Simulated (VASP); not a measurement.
Method: PBE GGA, VASP's PBE PAW potentials (set 64) (plane waves; VASP 6.6.1).

VASP input:

POSCAR:
```
SiMo3
1.0
  4.9517990000   0.0000000000   0.0000000000
  0.0000000000   4.9517990000   0.0000000000
  0.0000000000   0.0000000000   4.9517990000
Si Mo
2 6
Direct
  0.5000000000   0.5000000000   0.5000000000
  0.0000000000   0.0000000000   0.0000000000
  0.0000000000   0.5000000000   0.2500000000
  0.0000000000   0.5000000000   0.7500000000
  0.2500000000   0.0000000000   0.5000000000
  0.7500000000   0.0000000000   0.5000000000
  0.5000000000   0.2500000000   0.0000000000
  0.5000000000   0.7500000000   0.0000000000
```

File KPOINTS:
```
kpoints
0
G
 7 7 7
0 0 0
```

### INCAR
```
GGA = PE   # PBE
LWAVE = .FALSE.
SIGMA = 0.272   # width (eV)
LCHARG = .FALSE.
LMAXMIX = 4   # l cut-off of mixed one-centre charges
LASPH = .TRUE.   # aspherical one-centre terms
ISIF = 2   # forces and stress, cell fixed
ENCUT = 300   # plane-wave cut-off (eV)
ISMEAR = 0
SYSTEM = SiMo3
EDIFF = 1E-6   # SCF stop (eV)
PREC = Accurate
ALGO = Normal
NELM = 100   # most electronic steps
LREAL = .FALSE.
```

POTCAR, in this order: Si Mo_sv (PBE.64 set). Program: vasp_std.

Output of the run:

**OSZICAR**
```
       N       E                     dE             d eps       ncg     rms          rms(c)
DAV:   1     0.799716811764E+03    0.79972E+03   -0.43037E+04  2432   0.114E+03
DAV:   2    -0.483340327470E+02   -0.84805E+03   -0.82616E+03  2515   0.428E+02
DAV:   3    -0.824766539473E+02   -0.34143E+02   -0.33117E+02  2802   0.758E+01
DAV:   4    -0.832059032840E+02   -0.72925E+00   -0.72140E+00  2720   0.923E+00
DAV:   5    -0.832200351019E+02   -0.14132E-01   -0.14053E-01  2694   0.117E+00    0.381E+01
DAV:   6    -0.793514084516E+02    0.38686E+01   -0.14862E+01  2423   0.173E+01    0.100E+01
DAV:   7    -0.790734823745E+02    0.27793E+00   -0.88494E-01  2840   0.389E+00    0.316E+00
DAV:   8    -0.790190480505E+02    0.54434E-01   -0.14338E-01  2502   0.124E+00    0.630E-01
DAV:   9    -0.790178514345E+02    0.11966E-02   -0.78567E-03  2680   0.294E-01    0.335E-01
DAV:  10    -0.790177765552E+02    0.74879E-04   -0.83867E-04  2767   0.167E-01    0.130E-01
DAV:  11    -0.790177938502E+02   -0.17295E-04   -0.47250E-05  2672   0.363E-02    0.264E-02
DAV:  12    -0.790177879635E+02    0.58867E-05   -0.13941E-05  2567   0.216E-02    0.460E-03
DAV:  13    -0.790177876470E+02    0.31652E-06   -0.29965E-07  1568   0.240E-03
   1 F= -.79017788E+02 E0= -.78948148E+02  d E =-.139280E+00
```

OUTCAR:
```
------------------------ aborting loop because EDIFF is reached ----------------------------------------
  FORCE on cell =-STRESS in cart. coord.  units (eV):
  Direction    XX          YY          ZZ          XY          YZ          ZX
  --------------------------------------------------------------------------------------
  Total       -4.9652555     -4.9652555     -4.9652555     -0.0000000      0.0000000      0.0000000
  in kB      -65.5183820    -65.5183820    -65.5183820     -0.0000000      0.0000000      0.0000000
  external PRESSURE =     -65.5183820 kB  Pullay stress =       0.0000000 kB
  volume of cell :      121.42
      direct lattice vectors                 reciprocal lattice vectors
     4.951799000  0.000000000  0.000000000     0.201946808  0.000000000  0.000000000
     0.000000000  4.951799000  0.000000000     0.000000000  0.201946808  0.000000000
     0.000000000  0.000000000  4.951799000     0.000000000  0.000000000  0.201946808
 POSITION                                       TOTAL-FORCE (eV/Angst)
 -----------------------------------------------------------------------------------
      2.47590      2.47590      2.47590        -0.000000     -0.000000     -0.000000
      0.00000      0.00000      0.00000        -0.000000     -0.000000     -0.000000
      0.00000      2.47590      1.23795        -0.000000      0.000000     -0.000000
      0.00000      2.47590      3.71385         0.000000      0.000000     -0.000000
      1.23795      0.00000      2.47590         0.000000      0.000000      0.000000
      3.71385      0.00000      2.47590        -0.000000     -0.000000     -0.000000
      2.47590      1.23795      0.00000        -0.000000     -0.000000      0.000000
      2.47590      3.71385      0.00000         0.000000     -0.000000      0.000000
 -----------------------------------------------------------------------------------
    total drift:                                0.000000      0.000000     -0.000000
  FREE ENERGIE OF THE ION-ELECTRON SYSTEM (eV)
  ---------------------------------------------------
  free  energy   TOTEN  =       -79.0177876470 eV

  energy  without entropy=      -78.8785074111  energy(sigma->0) =      -78.94814753
```
(Selected blocks of OUTCAR.)

At this cut-off the stress carries a Pulay error, which pulls relaxed volumes low.

The structure comes from a computed database's SiMo3 entry; how it stands against other phases isn't given here. The cell was rescaled from that entry and not relaxed at this level: it is stretched, so the negative pressure is not just Pulay error.
